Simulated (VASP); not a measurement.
# K2MgH4 (P4/mmm) in VASP: relaxation of cell and atoms with r2SCAN

Aim: the relaxation of cell and atoms of K2MgH4 with r2SCAN.

Program: VASP 6.6.1. These are calculated values, not measurements. Logs are shortened: lines on timing, memory, paths and dates and some standing lists are left out, and cuts for length are marked.

**1. The cell of the first run**

The structure is tetragonal, space group P4/mmm (No. 123). Conventional cell: a = 6.320 Å, b = 6.320 Å, c = 3.527 Å, α = 90.00°, β = 90.00°, γ = 90.00°. K (site symmetry mmm) has 8 H at 2.87 Å and 2 K at 3.53 Å and 4 Mg at 3.62 Å within 3.8 Å. Within 2.5 Å of Mg (site symmetry 4/mmm) lie 4 H at 1.88 Å. Within 2.5 Å of H (site symmetry m2m) lie 1 Mg at 1.88 Å.

**2. Relaxation of cell and atoms, r2SCAN**

POSCAR

```
K2MgH4
1.0
    6.3204495255      0.0000000000      0.0000000000
    0.0000000000      6.3204495255      0.0000000000
    0.0000000000      0.0000000000      3.5266062431
K Mg H
2 1 4
Direct
    0.5000000000      0.0000000000      0.5000000000
    0.0000000000      0.5000000000      0.5000000000
    0.0000000000      0.0000000000      0.0000000000
    0.2105521384      0.2105521384      0.0000000000
    0.7894478616      0.2105521384      0.0000000000
    0.7894478616      0.7894478616      0.0000000000
    0.2105521384      0.7894478616      0.0000000000
```

INCAR.step1

```
PREC = Accurate
ENCUT = 600
ISMEAR = 0
SIGMA = 0.02
LREAL = False
LASPH = True
NELM = 100
GGA = PE
ALGO = Normal
EDIFF = 1E-4
LWAVE = True
LCHARG = False
```

INCAR.step2

```
PREC = Accurate
ENCUT = 600
EDIFF = 1E-6
ISMEAR = 0
SIGMA = 0.02
LREAL = False
LASPH = True
NELM = 100
ALGO = Normal
ISIF = 3
LWAVE = False
LCHARG = False
METAGGA = R2SCAN
LMIXTAU = True
IBRION = 2
NSW = 100
EDIFFG = -0.01
ISTART = 1
```

KPOINTS

```
Automatic mesh
0
Gamma
  4 4 8
```

Potentials or basis: VASP PAW PBE potentials, release 64 (K_sv, Mg, H).

Launch:

```sh
cat potpaw_PBE.64/K_sv/POTCAR potpaw_PBE.64/Mg/POTCAR potpaw_PBE.64/H/POTCAR > POTCAR
cp INCAR.step1 INCAR
mpirun -np 1 vasp_std > vasp.out
cp INCAR.step2 INCAR
mpirun -np 1 vasp_std > vasp.out
```

OUTCAR:

```text
PREC = Accurate
   ENCUT = 600
   EDIFF = 1E-6
   ISMEAR = 0
   LREAL = False
   LASPH = True
   NELM = 100
   ISIF = 3
   METAGGA = R2SCAN
   IBRION = 2
   NSW = 100
   EDIFFG = -0.01
   ISTART = 1

 ion  position               nearest neighbor table
   1  0.500  0.000  0.500-   3 3.62   3 3.62   3 3.62   3 3.62
   2  0.000  0.500  0.500-   3 3.62   3 3.62   3 3.62   3 3.62
   3  0.000  0.000  0.000-   4 1.88   5 1.88   6 1.88   7 1.88   1 3.62   2 3.62   1 3.62   2 3.62
                             2 3.62   2 3.62   1 3.62   1 3.62
   4  0.211  0.211  0.000-   3 1.88
   5  0.789  0.211  0.000-   3 1.88
   6  0.789  0.789  0.000-   3 1.88
   7  0.211  0.789  0.000-   3 1.88

  LATTYP: Found a simple tetragonal cell.
 ALAT       =     6.3204495255
 C/A-ratio  =     0.5579676301

  Lattice vectors:

 A1 = (   6.3204495255,   0.0000000000,   0.0000000000)
 A2 = (   0.0000000000,   6.3204495255,   0.0000000000)
 A3 = (   0.0000000000,   0.0000000000,   3.5266062431)

Analysis of symmetry for initial positions (statically):
=====================================================================
 Subroutine PRICEL returns:
 Original cell was already a primitive cell.

 Routine SETGRP: Setting up the symmetry group for a
 simple tetragonal supercell.

 Subroutine GETGRP returns: Found 16 space group operations
 (whereof 16 operations were pure point group operations)
 out of a pool of 16 trial point group operations.

The static configuration has the point symmetry D_4h.

Analysis of symmetry for dynamics (positions and initial velocities):
=====================================================================
 Subroutine PRICEL returns:
 Original cell was already a primitive cell.

 Routine SETGRP: Setting up the symmetry group for a
 simple tetragonal supercell.

 Subroutine GETGRP returns: Found 16 space group operations
 (whereof 16 operations were pure point group operations)
 out of a pool of 16 trial point group operations.

The dynamic configuration has the point symmetry D_4h.

 Subroutine INISYM returns: Found 16 space group operations
 (whereof 16 operations are pure point group operations),
 and found     1 'primitive' translations

----------------------------------------------------------------------------------------

                                     Primitive cell

  volume of cell :     140.8812

  direct lattice vectors                    reciprocal lattice vectors
     6.320449525  0.000000000  0.000000000     0.158216595  0.000000000  0.000000000
     0.000000000  6.320449525  0.000000000     0.000000000  0.158216595  0.000000000
     0.000000000  0.000000000  3.526606243     0.000000000  0.000000000  0.283558734

  length of vectors
     6.320449525  6.320449525  3.526606243     0.158216595  0.158216595  0.283558734

  position of ions in fractional coordinates (direct lattice)
     0.500000000  0.000000000  0.500000000
     0.000000000  0.500000000  0.500000000
     0.000000000  0.000000000  0.000000000
     0.210552138  0.210552138  0.000000000
     0.789447862  0.210552138  0.000000000
     0.789447862  0.789447862  0.000000000
     0.210552138  0.789447862  0.000000000

  ion indices of the primitive-cell ions
   primitive index   ion index
                 1           1
                 2           2
                 3           3
                 4           4
                 5           5
                 6           6
                 7           7

----------------------------------------------------------------------------------------

 KPOINTS: Automatic mesh

Automatic generation of k-mesh.
 Grid dimensions read from file:
 generate k-points for:    4    4    8

 Generating k-lattice:

  Cartesian coordinates                     Fractional coordinates (reciprocal lattice)
     0.039554149  0.000000000  0.000000000     0.250000000  0.000000000  0.000000000
     0.000000000  0.039554149  0.000000000     0.000000000  0.250000000  0.000000000
     0.000000000  0.000000000  0.035444842     0.000000000  0.000000000  0.125000000

  Length of vectors
     0.039554149  0.039554149  0.035444842

  Shift w.r.t. Gamma in fractional coordinates (k-lattice)
     0.000000000  0.000000000  0.000000000

 Subroutine IBZKPT returns following result:
 ===========================================

 Found     30 irreducible k-points:

 Following reciprocal coordinates:
            Coordinates               Weight
  0.000000  0.000000  0.000000      1.000000
  0.250000  0.000000  0.000000      4.000000
  0.500000  0.000000  0.000000      2.000000
  0.250000  0.250000  0.000000      4.000000
  0.500000  0.250000  0.000000      4.000000
  0.500000  0.500000  0.000000      1.000000
[... 16 lines left out ...]
  0.500000  0.250000  0.375000      8.000000
  0.500000  0.500000  0.375000      2.000000
 [... further k-points ...]
   k-points           NKPTS =     30   k-points in BZ     NKDIM =     30   number of bands    NBANDS=     16
   number of dos      NEDOS =    301   number of ions     NIONS =      7
   total plane-waves  NPLWV =  70000
   dimension x,y,z NGX =    50 NGY =   50 NGZ =   28
   dimension x,y,z NGXF=   100 NGYF=  100 NGZF=   56
   ions per type =               2   1   4
   NGX,Y,Z   is equivalent  to a cutoff of  13.15, 13.15, 13.20 a.u.
   NGXF,Y,Z  is equivalent  to a cutoff of  26.30, 26.30, 26.40 a.u.
 SYSTEM =  unknown system
   PREC   = accura    normal or accurate (medium, high low for compatibility)
   ISTART =      1    job   : 0-new  1-cont  2-samecut
   ICHARG =      0    charge: 1-file 2-atom 10-const
   ISPIN  =      1    spin polarized calculation?
   LNONCOLLINEAR =      F non collinear calculations
   LSORBIT =      F    spin-orbit coupling
   LASPH  =      T    aspherical Exc in radial PAW
   ENCUT  =  600.0 eV  44.10 Ry    6.64 a.u.  12.62 12.62  7.04*2*pi/ulx,y,z
   NELM   =    100;   NELMIN=  2; NELMDL=  0     # of ELM steps
   EDIFF  = 0.1E-05   stopping-criterion for ELM
   LREAL  =      F    real-space projection
   EDIFFG = -.1E-01   stopping-criterion for IOM
   NSW    =    100    number of steps for IOM
   IBRION =      2    ionic relax: 0-MD 1-quasi-New 2-CG
   NFREE  =      1    steps in history (QN), initial steepest desc. (CG)
   ISIF   =      3    stress and relaxation
   ISYM   =      2    0-nonsym 1-usesym 2-fastsym
   POTIM  = 0.5000    time-step for ionic-motion
   TEBEG  =    0.0;   TEEND  =   0.0 temperature during run
   PSTRESS=    0.0 pullay stress
   NELECT =      24.0000    total number of electrons
   NUPDOWN=      -1.0000    fix difference up-down
   EMIN   =  10.00;   EMAX   =-10.00  energy-range for DOS
   EFERMI =   0.00;   METHOD = LEGACY
   ISMEAR =     0;   SIGMA  =   0.02  broadening in eV -4-tet -1-fermi 0-gaus
   EFERMI_NEDOS =   21; number of points for ismear=-14 and -15
   IALGO  =     38    algorithm
   IMIX   =      4    mixing-type and parameters
     AMIX     =   0.40;   BMIX     =  1.00
     AMIX_MAG =   1.60;   BMIX_MAG =  1.00
  volume/ion in A,a.u.               =      20.13       135.82
  Fermi-wavevector in a.u.,A,eV,Ry     =   0.907530  1.714983 11.205901  0.823611
  Thomas-Fermi vector in A             =   2.031348
   LORBIT       =      0    0 simple, 1 ext, 2 COOP (PROOUT), +10 PAW based schemes
   METAGGA = R2SCAN    functional components
   LHFCALC =     F    Hartree Fock is set to
   AEXX    =    0.0000 exact exchange contribution
   IVDW    =     0    specifies the selected vdW correction
   LEPSILON=     F    determine dielectric tensor
   LRPA    =     F    only Hartree local field effects (RPA)
 conjugate gradient relaxation of ions
 non-spin polarized calculation
 Gauss-broadening in eV      SIGMA  =   0.02
  energy-cutoff  :      600.00
  volume of cell :      140.88
 maximum number of plane-waves:      4732
   NGX = 25   NGY = 25   NGZ = 15

--------------------------------------- Ionic step        1  -------------------------------------------

 number of electron      24.0000003 magnetization

 Free energy of the ion-electron system (eV)
  ---------------------------------------------------
  ext. energy  EPLUGINS =         0.00000000
  ---------------------------------------------------
  free energy    TOTEN  =       -31.09387333 eV

  energy without entropy =      -31.09387333  energy(sigma->0) =      -31.09387333

------------------------ aborting loop because EDIFF is reached ----------------------------------------

  FORCE on cell =-STRESS in cart. coord.  units (eV):
  Direction    XX          YY          ZZ          XY          YZ          ZX
  --------------------------------------------------------------------------------------
  -------------------------------------------------------------------------------------
  Total        0.0446362      0.0446362      0.1236347      0.0000000      0.0000000      0.0000000
  in kB        0.5076267      0.5076267      1.4060408      0.0000000      0.0000000      0.0000000
  external PRESSURE =       0.8070980 kB  Pullay stress =       0.0000000 kB
[... 67 lines left out ...]
  energy  without entropy=      -31.0940011881  energy(sigma->0) =      -31.09400119

--------------------------------------- Ionic step        3  -------------------------------------------

 number of electron      24.0000004 magnetization

 Free energy of the ion-electron system (eV)
  ---------------------------------------------------
  ext. energy  EPLUGINS =         0.00000000
  ---------------------------------------------------
  free energy    TOTEN  =       -31.09419896 eV

  energy without entropy =      -31.09419896  energy(sigma->0) =      -31.09419896

 E-fermi :  -0.9400     XC(G=0):  -7.0705

 val. band max:       -1.1048867898   @ k =   0.0000   0.0000   0.5000
 cond. band min:      -0.2089088013   @ k =   0.0000   0.0000   0.5000
 fundamental gap:      0.8959779885
 Fermi energy:        -0.9400393020

 k-point     1 :       0.0000    0.0000    0.0000
  band No.  band energies     occupation
      1     -32.3034      2.00000
      2     -32.2976      2.00000
      3     -15.0859      2.00000
      4     -15.0859      2.00000
      5     -15.0005      2.00000
      6     -15.0005      2.00000
[... 8 lines left out ...]
     15       3.9711      0.00000
     16       5.6094      0.00000
[... 420 lines left out ...]
  band No.  band energies     occupation
      1     -32.2638      2.00000
      2     -32.2638      2.00000
      3     -15.2031      2.00000
      4     -15.2031      2.00000
      5     -15.0380      2.00000
      6     -15.0001      2.00000
[... 8 lines left out ...]
     15       3.5407      0.00000
     16       4.7724      0.00000

 [... further k-points ...]

------------------------ aborting loop because EDIFF is reached ----------------------------------------

  FORCE on cell =-STRESS in cart. coord.  units (eV):
  Direction    XX          YY          ZZ          XY          YZ          ZX
  --------------------------------------------------------------------------------------
  -------------------------------------------------------------------------------------
  Total       -0.0083469     -0.0083469      0.0197717      0.0000000      0.0000000      0.0000000
  in kB       -0.0943709     -0.0943709      0.2235405      0.0000000      0.0000000      0.0000000
  external PRESSURE =       0.0115995 kB  Pullay stress =       0.0000000 kB
[... 22 lines left out ...]
  FREE ENERGIE OF THE ION-ELECTRON SYSTEM (eV)
  ---------------------------------------------------
  free  energy   TOTEN  =       -31.0941989629 eV

  energy  without entropy=      -31.0941989629  energy(sigma->0) =      -31.09419896

 reached required accuracy - stopping structural energy minimisation
```

Wall time 12 min (1 thread of Intel Xeon 8259CL, shared host); peak memory 0.35 GiB.

Results:

```
Free energy                           : -31.0942 eV
Relaxed volume                        : 20.24 Å³/atom
Relaxed cell                          : a = 6.328 Å, b = 6.328 Å, c = 3.539 Å, α = 90.00°, β = 90.00°, γ = 90.00°
Space group after relaxing (to 0.1 Å) : P4/mmm (No. 123)
Energy gained by relaxing             : 0.0 meV/atom
Ionic steps                           : 3
Pressure after relaxing               : 0.0 GPa
Largest force after relaxing          : 0.007 eV/Å
Band gap on the k mesh                : 0.90 eV
```

Forces in eV/Å, atoms in the order of the input:
```
K    0.000  0.000  0.000
K    0.000  0.000  0.000
Mg   0.000  0.000  0.000
H   -0.005 -0.005  0.000
H    0.005 -0.005  0.000
H    0.005  0.005  0.000
H   -0.005  0.005  0.000
```

The path:
| step | energy change (eV) | largest force (eV/Å) | pressure (GPa) | volume (Å³) |
| --- | --- | --- | --- | --- |
| 1 | 0.0000 | 0.0069 | 0.08 | 140.88 |
| 2 | -0.0001 | 0.0069 | 0.06 | 141.09 |
| 3 | -0.0003 | 0.0072 | 0.00 | 141.71 |

Final structure:
```
K Mg H
1.0
     6.32823    0.00000    0.00000
     0.00000    6.32823    0.00000
     0.00000    0.00000    3.53863
K Mg H
2 1 4
Direct
  0.50000 0.00000 0.50000
  0.00000 0.50000 0.50000
  0.00000 0.00000 0.00000
  0.21040 0.21040 0.00000
  0.78960 0.21040 0.00000
  0.78960 0.78960 0.00000
  0.21040 0.78960 0.00000
```

Caveat: the PAW data sets were made with another functional, which shifts forces and pressure a little. A k mesh can miss the band edges.
